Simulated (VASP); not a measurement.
Computed with PBE GGA, VASP's PBE PAW potentials (set 64) (plane waves; VASP).

Input for VASP

**POSCAR**
```
Rh, (111) planes slid
1
    2.6870060000     0.0000000000     0.0000000000
   -1.3435030000     2.3270150000     0.0000000000
   -0.3358760000    -0.1939180000    19.7453790000
Rh
9
Direct
  0.0000170000   0.0000080000   0.0001000000
  0.6852020000   0.3426010000   0.1112110000
  0.3703870000   0.6851940000   0.2223220000
  1.0555720000   0.0277860000   0.3334330000
  0.7407570000   0.3703790000   0.4445440000
  0.4259430000   0.7129710000   0.5556560000
  1.1111280000   0.0555640000   0.6667670000
  0.7963130000   0.3981560000   0.7778780000
  0.4814980000   0.7407490000   0.8889890000
```

### INCAR
```
# general
SYSTEM  = Rh, (111) planes slid
PREC    = Normal
ENCUT   = 400   # plane-wave cut-off (eV)
LREAL   = Auto
LASPH   = .TRUE.
SYMPREC = 1E-4

# electronic loop
EDIFF   = 1E-5   # SCF stop (eV)
NELM    = 100   # most electronic steps
NELMIN  = 4
ALGO    = Normal
LMAXMIX = 4   # l cut-off of mixed one-centre charges

# smearing
ISMEAR  = 1   # Methfessel-Paxton
SIGMA   = 0.1   # width (eV)

# functional
GGA     = PE

# ions
IBRION  = 2
NSW     = 0   # most ionic steps
ISIF    = 2   # forces and stress, cell fixed
EDIFFG  = -0.03   # ionic stop

# output
LWAVE   = .TRUE.
LCHARG  = .FALSE.
```

### KPOINTS
```
Automatic mesh
0
Gamma
14 14 2
0 0 0
```

POTCAR, in this order: Rh_pv (PBE.64 set). Program: vasp_std.

Output of the run:

OSZICAR:
```
       N       E                     dE             d eps       ncg     rms          rms(c)
DAV:   1     0.168653488511E+04    0.16865E+04   -0.70615E+04 19340   0.162E+03
DAV:   2     0.631589259325E+01   -0.16802E+04   -0.16306E+04 19316   0.559E+02
DAV:   3    -0.677620123601E+02   -0.74078E+02   -0.68788E+02 19972   0.120E+02
DAV:   4    -0.694719623951E+02   -0.17100E+01   -0.16734E+01 19282   0.162E+01
DAV:   5    -0.695198390708E+02   -0.47877E-01   -0.32075E-01 19951   0.202E+00    0.308E+01
DAV:   6    -0.653636570375E+02    0.41562E+01   -0.14519E+01 18838   0.196E+01    0.114E+01
DAV:   7    -0.934400317177E+02   -0.28076E+02   -0.60846E+01 24111   0.666E+01    0.430E+01
DAV:   8    -0.681563506470E+02    0.25284E+02   -0.25685E+01 23204   0.255E+01    0.185E+01
DAV:   9    -0.655840412920E+02    0.25723E+01   -0.51119E+00 19284   0.134E+01    0.800E+00
DAV:  10    -0.657003131580E+02   -0.11627E+00   -0.51211E+00 19965   0.142E+01    0.845E+00
DAV:  11    -0.654922840605E+02    0.20803E+00   -0.16665E+00 19506   0.814E+00    0.673E+00
DAV:  12    -0.651181309198E+02    0.37415E+00   -0.68311E-01 20103   0.466E+00    0.193E+00
DAV:  13    -0.650971347571E+02    0.20996E-01   -0.83406E-02 19888   0.206E+00    0.110E+00
DAV:  14    -0.650928786574E+02    0.42561E-02   -0.14270E-02 19354   0.989E-01    0.767E-01
DAV:  15    -0.650903636730E+02    0.25150E-02   -0.13682E-02 19895   0.764E-01    0.380E-01
DAV:  16    -0.650902343559E+02    0.12932E-03   -0.17316E-03 20081   0.266E-01    0.226E-01
DAV:  17    -0.650901586800E+02    0.75676E-04   -0.13430E-04 19162   0.817E-02    0.175E-01
DAV:  18    -0.650899670243E+02    0.19166E-03   -0.22191E-04 13621   0.993E-02    0.894E-02
DAV:  19    -0.650899327738E+02    0.34251E-04   -0.34542E-05 10666   0.336E-02    0.564E-02
DAV:  20    -0.650899118344E+02    0.20939E-04   -0.31915E-05 10705   0.339E-02    0.217E-02
DAV:  21    -0.650899096038E+02    0.22305E-05   -0.57264E-06  9381   0.121E-02
   1 F= -.65089910E+02 E0= -.65087684E+02  d E =-.667778E-02
```

OUTCAR:
```
------------------------ aborting loop because EDIFF is reached ----------------------------------------
  FORCE on cell =-STRESS in cart. coord.  units (eV):
  Direction    XX          YY          ZZ          XY          YZ          ZX
  --------------------------------------------------------------------------------------
  Total        4.4422062      3.8852835      5.0204595      0.4823078      1.1768119      2.0383003
  in kB       57.6469061     50.4196700     65.1509503      6.2589519     15.2715929     26.4512051
  external PRESSURE =      57.7391755 kB  Pullay stress =       0.0000000 kB
  volume of cell :      123.46
      direct lattice vectors                 reciprocal lattice vectors
     2.687006000  0.000000000  0.000000000     0.372161432  0.214867545  0.008440799
    -1.343503000  2.327015000  0.000000000     0.000000000  0.429735090  0.004220399
    -0.335876000 -0.193918000 19.745379000     0.000000000  0.000000000  0.050644761
 POSITION                                       TOTAL-FORCE (eV/Angst)
 -----------------------------------------------------------------------------------
      0.00000     -0.00000      0.00197         0.703678      0.406268      0.611163
      1.34350      0.77567      2.19590         0.032350      0.018677     -0.008814
     -0.00000      1.55134      4.38983         0.036114      0.020851     -0.002527
     -0.00000     -0.00000      6.58376         0.006229      0.003596     -0.006965
      1.34350      0.77567      8.77769         0.000000      0.000000      0.000000
      0.00000      1.55134     10.97164        -0.006229     -0.003596      0.006965
      0.00000      0.00000     13.16557        -0.036114     -0.020851      0.002527
      1.34350      0.77567     15.35950        -0.032350     -0.018677      0.008814
     -0.00000      1.55134     17.55342        -0.703678     -0.406268     -0.611163
 -----------------------------------------------------------------------------------
    total drift:                               -0.000006      0.001528      0.010008
  FREE ENERGIE OF THE ION-ELECTRON SYSTEM (eV)
  ---------------------------------------------------
  free  energy   TOTEN  =       -65.0899096038 eV

  energy  without entropy=      -65.0832318288  energy(sigma->0) =      -65.08768368
```
(Selected blocks of OUTCAR.)

The cell is a supercell, built from Rh (fcc).
